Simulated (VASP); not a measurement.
# Mn in VASP: notebook

One slab, Mn, is run at these levels: PBE; tasks: single point.

Everything below comes from runs of VASP 6.6.1. Logs are shortened: lines on timing, memory, paths and dates and some standing lists are left out, and cuts for length are marked.

## 1. Starting point

The cell holds a slab with vacuum, 1 atom: a = 3.002 Å, b = 3.002 Å, c = 14.000 Å, α = 90.00°, β = 90.00°, γ = 90.00°.

The cell was built by a generator and needn't be a form met in nature.

## 2. Single point, PBE, collinear spin, typed start

Input file INCAR:

```
  ALGO = Normal
  EDIFF = 1E-6
  ENCUT = 520
  GGA = PE
  ISIF = 2
  ISMEAR = -1
  ISPIN = 2
  LASPH = True
  LCHARG = False
  LMAXMIX = 4
  LORBIT = 11
  LREAL = False
  LWAVE = False
  MAGMOM = 1.05
  NBANDS = 16
  NELM = 150
  PREC = Accurate
  SIGMA = 0.05
```

Input file KPOINTS:

```
k-points
0
Gamma
  10 10 1
```

Input file POSCAR:

```
Mn
1.0
    3.0019318600      0.0000000000      0.0000000000
    0.0000000000      3.0019318600      0.0000000000
    0.0000000000      0.0000000000     14.0000000000
Mn
1
Direct
    0.0000000000      0.0000000000      0.5000000000
```

Potentials or basis: VASP PAW PBE potentials, release 64 (Mn_pv).

The run is started by

```sh
$ cat potpaw_PBE.64/Mn_pv/POTCAR > POTCAR
$ mpirun -np 1 vasp_std > vasp.out
```

OUTCAR:

```text
EDIFF = 1E-6
   ENCUT = 520
   GGA = PE
   ISIF = 2
   ISMEAR = -1
   ISPIN = 2
   LASPH = True
   LORBIT = 11
   LREAL = False
   NELM = 150
   PREC = Accurate

 ion  position               nearest neighbor table
   1  0.000  0.000  0.500-

  LATTYP: Found a simple tetragonal cell.
 ALAT       =     3.0019318600
 C/A-ratio  =     4.6636634850

  Lattice vectors:

 A1 = (   3.0019318600,   0.0000000000,   0.0000000000)
 A2 = (   0.0000000000,   3.0019318600,   0.0000000000)
 A3 = (   0.0000000000,   0.0000000000,  14.0000000000)

Analysis of symmetry for initial positions (statically):
=====================================================================
 Subroutine PRICEL returns:
 Original cell was already a primitive cell.

 Routine SETGRP: Setting up the symmetry group for a
 simple tetragonal supercell.

 Subroutine GETGRP returns: Found 16 space group operations
 (whereof 16 operations were pure point group operations)
 out of a pool of 16 trial point group operations.

The static configuration has the point symmetry D_4h.

Analysis of symmetry for dynamics (positions and initial velocities):
=====================================================================
 Subroutine PRICEL returns:
 Original cell was already a primitive cell.

 Routine SETGRP: Setting up the symmetry group for a
 simple tetragonal supercell.

 Subroutine GETGRP returns: Found 16 space group operations
 (whereof 16 operations were pure point group operations)
 out of a pool of 16 trial point group operations.

The dynamic configuration has the point symmetry D_4h.

Analysis of structural, dynamic, and magnetic symmetry:
=====================================================================
 Subroutine PRICEL returns:
 Original cell was already a primitive cell.

 Routine SETGRP: Setting up the symmetry group for a
 simple tetragonal supercell.

 Subroutine GETGRP returns: Found 16 space group operations
 (whereof 16 operations were pure point group operations)
 out of a pool of 16 trial point group operations.

The overall configuration has the point symmetry D_4h.

 Subroutine INISYM returns: Found 16 space group operations
 (whereof 16 operations are pure point group operations),
 and found     1 'primitive' translations

----------------------------------------------------------------------------------------

                                     Primitive cell

  volume of cell :     126.1623

  direct lattice vectors                    reciprocal lattice vectors
     3.001931860  0.000000000  0.000000000     0.333118820  0.000000000  0.000000000
     0.000000000  3.001931860  0.000000000     0.000000000  0.333118820  0.000000000
     0.000000000  0.000000000 14.000000000     0.000000000  0.000000000  0.071428571

  length of vectors
     3.001931860  3.001931860 14.000000000     0.333118820  0.333118820  0.071428571

  position of ions in fractional coordinates (direct lattice)
     0.000000000  0.000000000  0.500000000

  ion indices of the primitive-cell ions
   primitive index   ion index
                 1           1

----------------------------------------------------------------------------------------

 KPOINTS: k-points

Automatic generation of k-mesh.
 Grid dimensions read from file:
 generate k-points for:   10   10    1

 Generating k-lattice:

  Cartesian coordinates                     Fractional coordinates (reciprocal lattice)
     0.033311882  0.000000000  0.000000000     0.100000000  0.000000000  0.000000000
     0.000000000  0.033311882  0.000000000     0.000000000  0.100000000  0.000000000
     0.000000000  0.000000000  0.071428571     0.000000000  0.000000000  1.000000000

  Length of vectors
     0.033311882  0.033311882  0.071428571

  Shift w.r.t. Gamma in fractional coordinates (k-lattice)
     0.000000000  0.000000000  0.000000000

 Subroutine IBZKPT returns following result:
 ===========================================

 Found     21 irreducible k-points:

 Following reciprocal coordinates:
            Coordinates               Weight
  0.000000  0.000000  0.000000      1.000000
  0.100000  0.000000  0.000000      4.000000
  0.200000  0.000000  0.000000      4.000000
  0.300000  0.000000  0.000000      4.000000
  0.400000  0.000000  0.000000      4.000000
  0.500000  0.000000  0.000000      2.000000
[... 13 lines left out ...]
  0.500000  0.400000  0.000000      4.000000
  0.500000  0.500000  0.000000      1.000000
   k-points           NKPTS =     21   k-points in BZ     NKDIM =     21   number of bands    NBANDS=     16
   number of dos      NEDOS =    301   number of ions     NIONS =      1
   total plane-waves  NPLWV =  62208
   dimension x,y,z NGX =    24 NGY =   24 NGZ =  108
   dimension x,y,z NGXF=    48 NGYF=   48 NGZF=  216
   ions per type =               1
   NGX,Y,Z   is equivalent  to a cutoff of  13.29, 13.29, 12.82 a.u.
   NGXF,Y,Z  is equivalent  to a cutoff of  26.58, 26.58, 25.65 a.u.
 SYSTEM =  unknown system
   PREC   = accura    normal or accurate (medium, high low for compatibility)
   ISTART =      0    job   : 0-new  1-cont  2-samecut
   ICHARG =      2    charge: 1-file 2-atom 10-const
   ISPIN  =      2    spin polarized calculation?
   LNONCOLLINEAR =      F non collinear calculations
   LSORBIT =      F    spin-orbit coupling
   LASPH  =      T    aspherical Exc in radial PAW
   ENCUT  =  520.0 eV  38.22 Ry    6.18 a.u.   5.58  5.58 26.03*2*pi/ulx,y,z
   NELM   =    150;   NELMIN=  2; NELMDL= -5     # of ELM steps
   EDIFF  = 0.1E-05   stopping-criterion for ELM
   LREAL  =      F    real-space projection
   EDIFFG = 0.1E-04   stopping-criterion for IOM
   NSW    =      0    number of steps for IOM
   IBRION =     -1    ionic relax: 0-MD 1-quasi-New 2-CG
   NFREE  =      0    steps in history (QN), initial steepest desc. (CG)
   ISIF   =      2    stress and relaxation
   ISYM   =      2    0-nonsym 1-usesym 2-fastsym
   POTIM  = 0.5000    time-step for ionic-motion
   TEBEG  =    0.0;   TEEND  =   0.0 temperature during run
   PSTRESS=    0.0 pullay stress
   NELECT =      13.0000    total number of electrons
   NUPDOWN=      -1.0000    fix difference up-down
   EMIN   =  10.00;   EMAX   =-10.00  energy-range for DOS
   EFERMI =   0.00;   METHOD = LEGACY
   ISMEAR =    -1;   SIGMA  =   0.05  broadening in eV -4-tet -1-fermi 0-gaus
   EFERMI_NEDOS =   21; number of points for ismear=-14 and -15
   IALGO  =     38    algorithm
   IMIX   =      4    mixing-type and parameters
     AMIX     =   0.40;   BMIX     =  1.00
     AMIX_MAG =   1.60;   BMIX_MAG =  1.00
  volume/ion in A,a.u.               =     126.16       851.39
  Fermi-wavevector in a.u.,A,eV,Ry     =   0.767502  1.450368  8.014634  0.589059
  Thomas-Fermi vector in A             =   1.868072
   LORBIT       =     11    0 simple, 1 ext, 2 COOP (PROOUT), +10 PAW based schemes
   GGA     = PE    functional components
   LHFCALC =     F    Hartree Fock is set to
   AEXX    =    0.0000 exact exchange contribution
   IVDW    =     0    specifies the selected vdW correction
   LEPSILON=     F    determine dielectric tensor
   LRPA    =     F    only Hartree local field effects (RPA)
 spin polarized calculation
  energy-cutoff  :      520.00
  volume of cell :      126.16
 maximum number of plane-waves:      3421
 NGX is ok and might be reduce to    24
   NGX = 11   NGY = 11   NGZ = 53

 number of electron      13.0000011 magnetization       4.5923671

 Free energy of the ion-electron system (eV)
  ---------------------------------------------------
  ext. energy  EPLUGINS =         0.00000000
  ---------------------------------------------------
  free energy    TOTEN  =        -6.61689827 eV

  energy without entropy =       -6.60129612  energy(sigma->0) =       -6.60909720

 E-fermi :  -1.8622     XC(G=0):  -2.8733

 val. band max:       -1.8834478546   @ k =   0.4000   0.3000   0.0000
 cond. band min:      -1.8608848784   @ k =   0.2000   0.1000   0.0000
 fundamental gap:      0.0225629762
 Fermi energy:        -1.8621893081

 spin component 1

 k-point     1 :       0.0000    0.0000    0.0000
  band No.  band energies     occupation
      1     -52.9052      1.00000
      2     -52.2480      1.00000
      3     -52.2480      1.00000
      4      -6.7376      1.00000
      5      -5.3298      1.00000
      6      -5.2123      1.00000
[... 8 lines left out ...]
     15       6.1136      0.00000
     16       9.8774      0.00000

 k-point     2 :       0.1000    0.0000    0.0000
  band No.  band energies     occupation
      1     -52.9048      1.00000
      2     -52.2527      1.00000
      3     -52.2476      1.00000
      4      -6.5617      1.00000
      5      -5.2723      1.00000
      6      -5.1827      1.00000
[... 8 lines left out ...]
     15       6.2625      0.00000
     16       7.9425      0.00000
[... 329 lines left out ...]
      4      -5.3136      1.00000
      5      -5.2444      1.00000
      6      -5.1710      1.00000
[... 8 lines left out ...]
     15       7.6787      0.00000
     16       7.7044      0.00000

 k-point    21 :       0.5000    0.5000    0.0000
  band No.  band energies     occupation
      1     -52.8970      1.00000
      2     -52.2925      1.00000
      3     -52.2925      1.00000
      4      -5.3812      1.00000
      5      -5.2242      1.00000
      6      -5.2242      1.00000
[... 8 lines left out ...]
     15       7.4082      0.00000
     16       7.4082      0.00000
 Fermi energy:        -1.8621893081

 spin component 2

 k-point     1 :       0.0000    0.0000    0.0000
  band No.  band energies     occupation
      1     -48.2390      1.00000
      2     -48.0028      1.00000
      3     -48.0028      1.00000
      4      -5.6790      1.00000
      5      -2.1326      0.99554
      6      -1.5755      0.00322
[... 8 lines left out ...]
     15       6.6026      0.00000
     16      11.0984      0.00000

 k-point     2 :       0.1000    0.0000    0.0000
  band No.  band energies     occupation
      1     -48.2385      1.00000
      2     -48.0086      1.00000
      3     -48.0024      1.00000
      4      -5.4959      1.00000
      5      -2.0772      0.98662
      6      -1.5204      0.00107
[... 8 lines left out ...]
     15       6.7466      0.00000
     16       9.1948      0.00000
[... 330 lines left out ...]
      5      -1.3594      0.00004
      6      -1.2385      0.00000
[... 8 lines left out ...]
     15       7.9782      0.00000
     16       8.0227      0.00000

 k-point    21 :       0.5000    0.5000    0.0000
  band No.  band energies     occupation
      1     -48.2288      1.00000
      2     -48.0571      1.00000
      3     -48.0571      1.00000
      4      -2.4772      1.00000
      5      -1.3115      0.00002
      6      -1.3115      0.00002
[... 8 lines left out ...]
     15       8.2760      0.00000
     16       8.2760      0.00000

------------------------ aborting loop because EDIFF is reached ----------------------------------------

  FORCE on cell =-STRESS in cart. coord.  units (eV):
  Direction    XX          YY          ZZ          XY          YZ          ZX
  --------------------------------------------------------------------------------------
  -------------------------------------------------------------------------------------
  Total       -1.8603141     -1.8603141     -0.0027500      0.0000000      0.0000000      0.0000000
  in kB      -23.6247465    -23.6247465     -0.0349226      0.0000000      0.0000000      0.0000000
  external PRESSURE =     -15.7614719 kB  Pullay stress =       0.0000000 kB

 VOLUME and BASIS-vectors are now :
 -----------------------------------------------------------------------------
  energy-cutoff  :      520.00
  volume of cell :      126.16
      direct lattice vectors                 reciprocal lattice vectors
     3.001931860  0.000000000  0.000000000     0.333118820  0.000000000  0.000000000
     0.000000000  3.001931860  0.000000000     0.000000000  0.333118820  0.000000000
     0.000000000  0.000000000 14.000000000     0.000000000  0.000000000  0.071428571

 POSITION                                       TOTAL-FORCE (eV/Angst)
 -----------------------------------------------------------------------------------
      0.00000      0.00000      7.00000         0.000000      0.000000      0.000000
 -----------------------------------------------------------------------------------
    total drift:                                0.000000     -0.000000      0.000000

  FREE ENERGIE OF THE ION-ELECTRON SYSTEM (eV)
  ---------------------------------------------------
  free  energy   TOTEN  =        -6.6168982687 eV

  energy  without entropy=       -6.6012961240  energy(sigma->0) =       -6.60909720

 total charge

# of ion       s       p       d       tot
------------------------------------------
    1        0.331   6.067   4.892  11.290

 magnetization (x)

# of ion       s       p       d       tot
------------------------------------------
    1        0.045   0.026   4.088   4.160
```

Run time: 94 s. Hardware: 1 thread of Intel Xeon 6975P-C (Granite Rapids), shared host; peak memory 0.3 GiB.

What came out:

| Item | Value |
| --- | --- |
| Free energy | -6.6169 eV |
| Band gap on the k mesh | none (metal or under the smearing width) |
| Net moment | 4.59 μB per cell |
| Site moments | Mn +4.16 μB |
| Valence electrons inside the program's atomic spheres | Mn 11.29 |

## 3. Single point, PBE

This run uses another cell than the first one, of 111.86 Å³/atom, 0.887 times its volume.

Input file INCAR:

```
PREC = Accurate
ENCUT = 520
EDIFF = 1E-6
ISMEAR = -1
SIGMA = 0.05
LREAL = False
LASPH = True
NELM = 100
ALGO = Normal
ISIF = 2
LWAVE = False
LCHARG = False
GGA = PE
NBANDS = 12
```

Input file KPOINTS:

```
Automatic mesh
0
Gamma
  10 10 1
```

Input file POSCAR:

```
Mn
1.0
    2.8265989200      0.0000000000      0.0000000000
    0.0000000000      2.8265989200      0.0000000000
    0.0000000000      0.0000000000     14.0000000000
Mn
1
Direct
    0.0000000000      0.0000000000      0.5000000000
```

Potentials or basis: VASP PAW PBE potentials, release 64 (Mn_pv).

The run is started by

```sh
$ cat potpaw_PBE.64/Mn_pv/POTCAR > POTCAR
$ mpirun -np 1 vasp_std > vasp.out
```

OUTCAR:

```text
PREC = Accurate
   ENCUT = 520
   EDIFF = 1E-6
   ISMEAR = -1
   LREAL = False
   LASPH = True
   NELM = 100
   ISIF = 2
   GGA = PE

 ion  position               nearest neighbor table
   1  0.000  0.000  0.500-

  LATTYP: Found a simple tetragonal cell.
 ALAT       =     2.8265989200
 C/A-ratio  =     4.9529488959

  Lattice vectors:

 A1 = (   2.8265989200,   0.0000000000,   0.0000000000)
 A2 = (   0.0000000000,   2.8265989200,   0.0000000000)
 A3 = (   0.0000000000,   0.0000000000,  14.0000000000)

Analysis of symmetry for initial positions (statically):
=====================================================================
 Subroutine PRICEL returns:
 Original cell was already a primitive cell.

 Routine SETGRP: Setting up the symmetry group for a
 simple tetragonal supercell.

 Subroutine GETGRP returns: Found 16 space group operations
 (whereof 16 operations were pure point group operations)
 out of a pool of 16 trial point group operations.

The static configuration has the point symmetry D_4h.

Analysis of symmetry for dynamics (positions and initial velocities):
=====================================================================
 Subroutine PRICEL returns:
 Original cell was already a primitive cell.

 Routine SETGRP: Setting up the symmetry group for a
 simple tetragonal supercell.

 Subroutine GETGRP returns: Found 16 space group operations
 (whereof 16 operations were pure point group operations)
 out of a pool of 16 trial point group operations.

The dynamic configuration has the point symmetry D_4h.

 Subroutine INISYM returns: Found 16 space group operations
 (whereof 16 operations are pure point group operations),
 and found     1 'primitive' translations

[... 112 lines left out ...]
   LORBIT       =      0    0 simple, 1 ext, 2 COOP (PROOUT), +10 PAW based schemes
   GGA     = PE    functional components
   LHFCALC =     F    Hartree Fock is set to
   AEXX    =    0.0000 exact exchange contribution
   IVDW    =     0    specifies the selected vdW correction
   LEPSILON=     F    determine dielectric tensor
   LRPA    =     F    only Hartree local field effects (RPA)
 non-spin polarized calculation
  energy-cutoff  :      520.00
  volume of cell :      111.86
 maximum number of plane-waves:      3045
 NGX is ok and might be reduce to    24
   NGX = 11   NGY = 11   NGZ = 53

 number of electron      13.0000004 magnetization

 Free energy of the ion-electron system (eV)
  ---------------------------------------------------
  ext. energy  EPLUGINS =         0.00000000
  ---------------------------------------------------
  free energy    TOTEN  =        -4.73454075 eV

  energy without entropy =       -4.68084029  energy(sigma->0) =       -4.70769052

 E-fermi :  -3.0919     XC(G=0):  -3.0398

 val. band max:       -3.1191402149   @ k =   0.4000   0.0000   0.0000
 cond. band min:      -3.0791183724   @ k =   0.4000   0.1000   0.0000
 fundamental gap:      0.0400218425
 Fermi energy:        -3.0918585291

 k-point     1 :       0.0000    0.0000    0.0000
  band No.  band energies     occupation
      1     -50.7083      2.00000
      2     -50.7083      2.00000
      3     -50.7034      2.00000
      4      -6.7234      2.00000
      5      -4.4649      2.00000
      6      -3.6164      1.99994
      7      -2.6864      0.00060
      8      -2.6864      0.00060
      9      -2.3430      0.00000
     10      -1.8577      0.00000
     11       1.2117      0.00000
     12       2.3019      0.00000
[... 286 lines left out ...]
 k-point    21 :       0.5000    0.5000    0.0000
  band No.  band energies     occupation
      1     -50.8012      2.00000
      2     -50.8012      2.00000
      3     -50.6845      2.00000
      4      -4.6637      2.00000
      5      -3.6021      1.99993
      6      -3.6021      1.99993
      7      -2.8107      0.00720
      8      -1.8596      0.00000
      9       2.3197      0.00000
     10       2.3197      0.00000
     11       5.6416      0.00000
     12       6.4509      0.00000

------------------------ aborting loop because EDIFF is reached ----------------------------------------

  FORCE on cell =-STRESS in cart. coord.  units (eV):
  Direction    XX          YY          ZZ          XY          YZ          ZX
  --------------------------------------------------------------------------------------
  -------------------------------------------------------------------------------------
  Total       -5.5400976     -5.5400976     -0.0054334      0.0000000      0.0000000     -0.0000000
  in kB      -79.3545042    -79.3545042     -0.0778257      0.0000000      0.0000000     -0.0000000
  external PRESSURE =     -52.9289447 kB  Pullay stress =       0.0000000 kB

 VOLUME and BASIS-vectors are now :
 -----------------------------------------------------------------------------
  energy-cutoff  :      520.00
  volume of cell :      111.86
      direct lattice vectors                 reciprocal lattice vectors
     2.826598920  0.000000000  0.000000000     0.353782064  0.000000000  0.000000000
     0.000000000  2.826598920  0.000000000     0.000000000  0.353782064  0.000000000
     0.000000000  0.000000000 14.000000000     0.000000000  0.000000000  0.071428571

 POSITION                                       TOTAL-FORCE (eV/Angst)
 -----------------------------------------------------------------------------------
      0.00000      0.00000      7.00000         0.000000      0.000000      0.000000
 -----------------------------------------------------------------------------------
    total drift:                                0.000000      0.000000      0.000000

  FREE ENERGIE OF THE ION-ELECTRON SYSTEM (eV)
  ---------------------------------------------------
  free  energy   TOTEN  =        -4.7345407525 eV

  energy  without entropy=       -4.6808402902  energy(sigma->0) =       -4.70769052
```

stdout:

```text
POSCAR found type information on POSCAR Mn
 POSCAR found :  1 types and       1 ions
 scaLAPACK will be used
 LDA part: xc-table for (Slater+PW92), standard interpolation
 POSCAR, INCAR and KPOINTS ok, starting setup
 FFT: planning ... GRIDC
 FFT: planning ... GRID_SOFT
 FFT: planning ... GRID
 WAVECAR not read
 entering main loop
```

Run time: 27 s. Hardware: 1 thread of AMD EPYC 7R43 (Zen 3), shared host; peak memory 0.19 GiB.

Results:

- Free energy: -4.7345 eV
- Band gap on the k mesh: none (metal or under the smearing width)

Caveat: the run has no spin polarisation. Spin polarisation is off, so any magnetic state and its effect on volume and gap are missing.

(Continued in part 2 of 2.)
